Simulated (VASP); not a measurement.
# SbPb (P4/mmm) in VASP: single point with PBE+D3(BJ)

Aim: the single point of SbPb with PBE+D3(BJ).

All numbers are computed with VASP 6.6.1; they aren't measurements. Logs are shortened: lines on timing, memory, paths and dates and some standing lists are left out, and cuts for length are marked.

## 1. The cell of the first run

It takes space group P4/mmm (No. 123, tetragonal). Conventional cell: a = 3.587 Å, b = 3.587 Å, c = 4.452 Å, α = 90.00°, β = 90.00°, γ = 90.00°. Pb (site symmetry 4/mmm) has 8 Sb at 3.37 Å and 6 Pb at 3.59 to 4.45 Å within 4.5 Å. Sb (site symmetry 4/mmm) has 8 Pb at 3.37 Å and 6 Sb at 3.59 to 4.45 Å within 4.5 Å.

## 2. Single point, PBE+D3(BJ)

The input, INCAR:

```
SYSTEM = SbPb
ALGO     = Normal         ! electronic algorithm
EDIFF    = 1E-6           ! SCF threshold, eV
ENCUT    = 500            ! plane-wave cutoff, eV
GGA      = PE             ! functional
GGA_COMPAT= .FALSE.      
ISIF     = 2              ! what is computed and relaxed
ISMEAR   = -1             ! smearing method
IVDW     = 12             ! dispersion correction
LASPH    = .TRUE.         ! aspherical terms in the spheres
LCHARG   = .FALSE.        ! write CHGCAR
LREAL    = .FALSE.        ! projectors in reciprocal space
LWAVE    = .FALSE.        ! write WAVECAR
NBANDS   = 16             ! bands
NELM     = 120            ! most SCF steps
PREC     = Accurate       ! precision mode
SIGMA    = 0.05           ! smearing width, eV
```

The input, KPOINTS:

```
k-points
0
G
  6 6 5
  0 0 0
```

The input, POSCAR:

```
SbPb
1.0
    3.5867562692      0.0000000000      0.0000000000
    0.0000000000      3.5867562692      0.0000000000
    0.0000000000      0.0000000000      4.4520917307
Pb Sb
1 1
Direct
    0.0000000000      0.0000000000      0.0000000000
    0.5000000000      0.5000000000      0.5000000000
```

Potentials or basis: VASP PAW PBE potentials, release 64 (Pb_d, Sb).

Launch:

```bash
$ cat potpaw_PBE.64/Pb_d/POTCAR potpaw_PBE.64/Sb/POTCAR > POTCAR
$ mpirun -np 1 vasp_std > vasp.out
```

OUTCAR:

```text
SYSTEM = SbPb
   EDIFF = 1E-6
   ENCUT = 500
   GGA = PE
   ISIF = 2
   ISMEAR = -1
   IVDW = 12
   LASPH = .TRUE.
   LREAL = .FALSE.
   NELM = 120
   PREC = Accurate
 IVDW          = 12

 ion  position               nearest neighbor table
   1  0.000  0.000  0.000-   2 3.37   2 3.37   2 3.37   2 3.37   2 3.37   2 3.37   2 3.37   2 3.37

   2  0.500  0.500  0.500-   1 3.37   1 3.37   1 3.37   1 3.37   1 3.37   1 3.37   1 3.37   1 3.37

  LATTYP: Found a simple tetragonal cell.
 ALAT       =     3.5867562692
 C/A-ratio  =     1.2412585067

  Lattice vectors:

 A1 = (   3.5867562692,   0.0000000000,   0.0000000000)
 A2 = (   0.0000000000,   3.5867562692,   0.0000000000)
 A3 = (   0.0000000000,   0.0000000000,   4.4520917307)

Analysis of symmetry for initial positions (statically):
=====================================================================
 Subroutine PRICEL returns:
 Original cell was already a primitive cell.

 Routine SETGRP: Setting up the symmetry group for a
 simple tetragonal supercell.

 Subroutine GETGRP returns: Found 16 space group operations
 (whereof 16 operations were pure point group operations)
 out of a pool of 16 trial point group operations.

The static configuration has the point symmetry D_4h.

Analysis of symmetry for dynamics (positions and initial velocities):
=====================================================================
 Subroutine PRICEL returns:
 Original cell was already a primitive cell.

 Routine SETGRP: Setting up the symmetry group for a
 simple tetragonal supercell.

 Subroutine GETGRP returns: Found 16 space group operations
 (whereof 16 operations were pure point group operations)
 out of a pool of 16 trial point group operations.

The dynamic configuration has the point symmetry D_4h.

 Subroutine INISYM returns: Found 16 space group operations
 (whereof 16 operations are pure point group operations),
 and found     1 'primitive' translations

----------------------------------------------------------------------------------------

                                     Primitive cell

  volume of cell :      57.2754

  direct lattice vectors                    reciprocal lattice vectors
     3.586756269  0.000000000  0.000000000     0.278803444  0.000000000  0.000000000
     0.000000000  3.586756269  0.000000000     0.000000000  0.278803444  0.000000000
     0.000000000  0.000000000  4.452091731     0.000000000  0.000000000  0.224613521

  length of vectors
     3.586756269  3.586756269  4.452091731     0.278803444  0.278803444  0.224613521

  position of ions in fractional coordinates (direct lattice)
     0.000000000  0.000000000  0.000000000
     0.500000000  0.500000000  0.500000000

  ion indices of the primitive-cell ions
   primitive index   ion index
                 1           1
                 2           2

----------------------------------------------------------------------------------------

 KPOINTS: k-points

Automatic generation of k-mesh.
 Grid dimensions read from file:
 generate k-points for:    6    6    5

 Generating k-lattice:

  Cartesian coordinates                     Fractional coordinates (reciprocal lattice)
     0.046467241  0.000000000  0.000000000     0.166666667  0.000000000  0.000000000
     0.000000000  0.046467241  0.000000000     0.000000000  0.166666667  0.000000000
     0.000000000  0.000000000  0.044922704     0.000000000  0.000000000  0.200000000

  Length of vectors
     0.046467241  0.046467241  0.044922704

  Shift w.r.t. Gamma in fractional coordinates (k-lattice)
     0.000000000  0.000000000  0.000000000

 Subroutine IBZKPT returns following result:
 ===========================================

 Found     30 irreducible k-points:

 Following reciprocal coordinates:
            Coordinates               Weight
  0.000000  0.000000  0.000000      1.000000
  0.166667  0.000000  0.000000      4.000000
  0.333333  0.000000  0.000000      4.000000
  0.500000  0.000000  0.000000      2.000000
  0.166667  0.166667  0.000000      4.000000
  0.333333  0.166667  0.000000      8.000000
[... 16 lines left out ...]
  0.333333  0.000000  0.400000      8.000000
  0.500000  0.000000  0.400000      4.000000
 [... further k-points ...]
   k-points           NKPTS =     30   k-points in BZ     NKDIM =     30   number of bands    NBANDS=     16
   number of dos      NEDOS =    301   number of ions     NIONS =      2
   total plane-waves  NPLWV =  25088
   dimension x,y,z NGX =    28 NGY =   28 NGZ =   32
   dimension x,y,z NGXF=    56 NGYF=   56 NGZF=   64
   ions per type =               1   1
   NGX,Y,Z   is equivalent  to a cutoff of  12.98, 12.98, 11.95 a.u.
   NGXF,Y,Z  is equivalent  to a cutoff of  25.96, 25.96, 23.90 a.u.
 SYSTEM =  SbPb
   PREC   = accura    normal or accurate (medium, high low for compatibility)
   ISTART =      0    job   : 0-new  1-cont  2-samecut
   ICHARG =      2    charge: 1-file 2-atom 10-const
   ISPIN  =      1    spin polarized calculation?
   LNONCOLLINEAR =      F non collinear calculations
   LSORBIT =      F    spin-orbit coupling
   LASPH  =      T    aspherical Exc in radial PAW
   ENCUT  =  500.0 eV  36.75 Ry    6.06 a.u.   6.54  6.54  8.12*2*pi/ulx,y,z
   NELM   =    120;   NELMIN=  2; NELMDL= -5     # of ELM steps
   EDIFF  = 0.1E-05   stopping-criterion for ELM
   LREAL  =      F    real-space projection
   EDIFFG = 0.1E-04   stopping-criterion for IOM
   NSW    =      0    number of steps for IOM
   IBRION =     -1    ionic relax: 0-MD 1-quasi-New 2-CG
   NFREE  =      0    steps in history (QN), initial steepest desc. (CG)
   ISIF   =      2    stress and relaxation
   ISYM   =      2    0-nonsym 1-usesym 2-fastsym
   POTIM  = 0.5000    time-step for ionic-motion
   TEBEG  =    0.0;   TEEND  =   0.0 temperature during run
   PSTRESS=    0.0 pullay stress
   NELECT =      19.0000    total number of electrons
   NUPDOWN=      -1.0000    fix difference up-down
   EMIN   =  10.00;   EMAX   =-10.00  energy-range for DOS
   EFERMI =   0.00;   METHOD = LEGACY
   ISMEAR =    -1;   SIGMA  =   0.05  broadening in eV -4-tet -1-fermi 0-gaus
   EFERMI_NEDOS =   21; number of points for ismear=-14 and -15
   IALGO  =     38    algorithm
   IMIX   =      4    mixing-type and parameters
     AMIX     =   0.40;   BMIX     =  1.00
     AMIX_MAG =   1.60;   BMIX_MAG =  1.00
  volume/ion in A,a.u.               =      28.64       193.26
  Fermi-wavevector in a.u.,A,eV,Ry     =   1.133279  2.141586 17.474245  1.284321
  Thomas-Fermi vector in A             =   2.269981
   LORBIT       =      0    0 simple, 1 ext, 2 COOP (PROOUT), +10 PAW based schemes
   GGA     = PE    functional components
   LHFCALC =     F    Hartree Fock is set to
   AEXX    =    0.0000 exact exchange contribution
   IVDW    =    12    specifies the selected vdW correction
   LEPSILON=     F    determine dielectric tensor
   LRPA    =     F    only Hartree local field effects (RPA)
 non-spin polarized calculation
  energy-cutoff  :      500.00
  volume of cell :       57.28
 maximum number of plane-waves:      1481
 NGX is ok and might be reduce to    28
   NGX = 13   NGY = 13   NGZ = 17

 number of electron      18.9999999 magnetization

 Free energy of the ion-electron system (eV)
  ---------------------------------------------------
  ext. energy  EPLUGINS =         0.00000000
  ---------------------------------------------------
  free energy    TOTEN  =        -7.47193558 eV

  energy without entropy =       -7.45796082  energy(sigma->0) =       -7.46494820

 E-fermi :   7.7069     XC(G=0): -10.2033

 val. band max:        7.7041993119   @ k =   0.1667   0.0000   0.4000
 cond. band min:       7.7394701787   @ k =   0.5000   0.3333   0.2000
 fundamental gap:      0.0352708669
 Fermi energy:         7.7069268933

 k-point     1 :       0.0000    0.0000    0.0000
  band No.  band energies     occupation
      1      -9.3522      2.00000
      2      -9.2677      2.00000
      3      -9.1612      2.00000
      4      -9.1612      2.00000
      5      -9.1223      2.00000
      6      -4.4610      2.00000
[... 8 lines left out ...]
     15      14.5104      0.00000
     16      18.0464      0.00000

 k-point     2 :       0.1667    0.0000    0.0000
  band No.  band energies     occupation
      1      -9.3217      2.00000
      2      -9.2457      2.00000
      3      -9.1831      2.00000
      4      -9.1596      2.00000
      5      -9.1393      2.00000
      6      -4.1312      2.00000
[... 8 lines left out ...]
     15      14.8054      0.00000
     16      17.4274      0.00000

 k-point     3 :       0.3333    0.0000    0.0000
  band No.  band energies     occupation
      1      -9.2944      2.00000
      2      -9.2264      2.00000
      3      -9.1730      2.00000
      4      -9.1688      2.00000
      5      -9.1565      2.00000
      6      -3.1543      2.00000
[... 8 lines left out ...]
     15      16.5573      0.00000
     16      18.3385      0.00000

 k-point     4 :       0.5000    0.0000    0.0000
  band No.  band energies     occupation
      1      -9.2880      2.00000
      2      -9.2478      2.00000
      3      -9.1898      2.00000
      4      -9.1549      2.00000
      5      -9.1235      2.00000
      6      -1.8062      2.00000
[... 8 lines left out ...]
     15      15.2364      0.00000
     16      19.4554      0.00000
[... 324 lines left out ...]
 k-point    22 :       0.1667    0.0000    0.4000
  band No.  band energies     occupation
      1      -9.3193      2.00000
      2      -9.2205      2.00000
      3      -9.1992      2.00000
      4      -9.1684      2.00000
      5      -9.1384      2.00000
      6      -2.9265      2.00000
[... 8 lines left out ...]
     15      15.6363      0.00000
     16      17.0453      0.00000

 k-point    23 :       0.3333    0.0000    0.4000
  band No.  band energies     occupation
      1      -9.2863      2.00000
      2      -9.2536      2.00000
      3      -9.1708      2.00000
      4      -9.1629      2.00000
      5      -9.1469      2.00000
      6      -2.0236      2.00000
[... 8 lines left out ...]
     15      16.5876      0.00000
     16      17.3974      0.00000

 k-point    24 :       0.5000    0.0000    0.4000
  band No.  band energies     occupation
      1      -9.2801      2.00000
      2      -9.2781      2.00000
      3      -9.1868      2.00000
      4      -9.1602      2.00000
      5      -9.1020      2.00000
      6      -1.0879      2.00000
[... 8 lines left out ...]
     15      16.6585      0.00000
     16      16.9514      0.00000

 [... further k-points ...]

------------------------ aborting loop because EDIFF is reached ----------------------------------------

 Edisp (eV)   -0.92588

 E8    (eV) :    -0.4480

  FORCE on cell =-STRESS in cart. coord.  units (eV):
  Direction    XX          YY          ZZ          XY          YZ          ZX
  --------------------------------------------------------------------------------------
  -------------------------------------------------------------------------------------
  Total       0.01668     0.01668    -0.08244     0.00000    -0.00000     0.00000
  in kB       0.46656     0.46656    -2.30612     0.00000    -0.00000     0.00000
  external pressure =       -0.46 kB  Pullay stress =        0.00 kB

 VOLUME and BASIS-vectors are now :
 -----------------------------------------------------------------------------
  energy-cutoff  :      500.00
  volume of cell :       57.28
      direct lattice vectors                 reciprocal lattice vectors
     3.586756269  0.000000000  0.000000000     0.278803444  0.000000000  0.000000000
     0.000000000  3.586756269  0.000000000     0.000000000  0.278803444  0.000000000
     0.000000000  0.000000000  4.452091731     0.000000000  0.000000000  0.224613521

 POSITION                                       TOTAL-FORCE (eV/Angst)
 -----------------------------------------------------------------------------------
      0.00000      0.00000      0.00000         0.000000      0.000000      0.000000
      1.79338      1.79338      2.22605         0.000000      0.000000      0.000000
 -----------------------------------------------------------------------------------
    total drift:                               -0.000000      0.000000     -0.000000

  FREE ENERGIE OF THE ION-ELECTRON SYSTEM (eV)
  ---------------------------------------------------
  free  energy   TOTEN  =        -8.3978119333 eV

  energy  without entropy=       -8.3838371735  energy(sigma->0) =       -8.39082455
```

Run time: 38 s. Hardware: 1 thread of Intel Xeon 8481C, shared host; peak memory 0.18 GiB.

What came out:

| Quantity | Value |
| --- | --- |
| Free energy | -8.3978 eV |
| Pressure | 0.0 GPa |
| Band gap on the k mesh | zero (an odd number of electrons rules out a gap without spin polarisation) |
| Dispersion energy per atom | -0.463 eV |

Caveat: three body term missing; spin-orbit coupling is left out, which moves the levels of the heavy elements; an odd number of electrons without spin polarisation forces a metal; a magnetic or distorted state may lie lower.

The gap in the log of VASP goes by the Fermi energy; the results here count the filled bands.